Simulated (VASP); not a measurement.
A convergence study with VASP on Pt (fcc): one setting is varied, all else stays as given below, so the limit is that of these other settings.

```
Pt
1.0
    0.00000     1.96000     1.96000
    1.96000     0.00000     1.96000
    1.96000     1.96000     0.00000
Pt
1
Direct
  0.00000   0.00000   0.00000
```

Method: PBEsol GGA, VASP's PBE PAW potentials (set 64) (plane waves; VASP). The tightest run used: 550 eV cut-off, 26×26×26 Γ-centred mesh, tetrahedra with Blöchl corrections, potentials Pt.

```csv
setting,E (eV/atom),pressure (GPa),irreducible k-points
3×3×3 mesh,-6.5453,6.55,4
4×4×4 mesh,-7.2486,-5.10,8
6×6×6 mesh,-7.0967,-3.26,16
7×7×7 mesh,-6.9340,0.44,20
8×8×8 mesh,-6.9805,-1.68,29
9×9×9 mesh,-6.9846,-0.95,35
10×10×10 mesh,-6.9474,-0.56,47
11×11×11 mesh,-6.9794,-1.18,56
12×12×12 mesh,-6.9632,-0.69,72
```

Q: These are the cheaper rows. Estimate the results at 26×26×26 mesh, and how far the last row shown lies from them.

A: 
```json
[
 {"quantity": "E (eV/atom)", "tightest run": "-6.9633", "last row shown is off by": "0.0000"},
 {"quantity": "pressure (GPa)", "tightest run": "-0.91", "last row shown is off by": "0.22"}
]
```

The compound is Pt in the fcc structure. The cell was not relaxed at this level.
